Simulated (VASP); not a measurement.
All values below come from r2SCAN meta-GGA, VASP's PBE PAW potentials (set 64) (plane waves; VASP).

Input for VASP

File POSCAR:
```
MgH2
1.0
  4.4751847675   0.0000000000   0.0000000000
  0.0000000000   4.4751847675   0.0000000000
  0.0000000000   0.0000000000   2.9895781993
Mg H
2 4
direct
  0.0000000000   0.0000000000   0.0000000000
  0.5000000000   0.5000000000   0.5000000000
  0.3043137727   0.3043137727   0.0000000000
  0.8043137727   0.1956862273   0.5000000000
  0.1956862273   0.8043137727   0.5000000000
  0.6956862273   0.6956862273   0.0000000000
```

KPOINTS:
```
Regular mesh
0
gamma
 5 5 7
0 0 0
```

INCAR:
```
LWAVE  =  .FALSE.
IBRION  =  2
LCHARG  =  .FALSE.
ISIF  =  3
ISMEAR  =  0
ALGO  =  Normal   ! blocked Davidson
EDIFF  =  1E-6   ! SCF stop (eV)
LASPH  =  .TRUE.   ! aspherical one-centre terms
METAGGA  =  R2SCAN
SIGMA  =  0.05   ! width (eV)
NELM  =  100   ! most electronic steps
LMIXTAU  =  .TRUE.
EDIFFG  =  -0.02   ! ionic stop
ENCUT  =  400   ! plane-wave cut-off (eV)
NSW  =  60
PREC  =  Accurate
LREAL  =  .FALSE.
SYSTEM  =  MgH2
```

POTCAR, in this order: Mg H (PBE.64 set). Program: vasp_std.

Problem. Estimate the energy per atom (σ→0), volume per atom.

Solution. 
```
Quantity                       Result
---------------------  --------------
energy per atom (σ→0)  -3.952 eV/atom
volume per atom          9.93 Å³/atom
```

File OSZICAR:
```
...
DAV:   1    -0.237112459883E+02   -0.71234E-03   -0.25024E-03   432   0.490E-01    0.279E-02
DAV:   2    -0.237112356668E+02    0.10322E-04   -0.70823E-05   400   0.839E-02    0.146E-02
DAV:   3    -0.237112400841E+02   -0.44173E-05   -0.11210E-05   408   0.343E-02    0.210E-03
DAV:   4    -0.237112416526E+02   -0.15686E-05   -0.81621E-06   384   0.429E-02    0.768E-04
DAV:   5    -0.237112446334E+02   -0.29808E-05   -0.12626E-05   384   0.520E-02    0.157E-03
DAV:   6    -0.237112391103E+02    0.55231E-05   -0.26063E-06   384   0.228E-02    0.439E-04
DAV:   7    -0.237112388090E+02    0.30127E-06   -0.35435E-07   192   0.847E-03
   2 F= -.23711239E+02 E0= -.23711239E+02  d E =-.705264E-03
```

The compound is MgH2 in the rutile structure. This run relaxes it. Symmetry was kept, so distortions that lower it aren't found. The start is the result of an earlier pass.
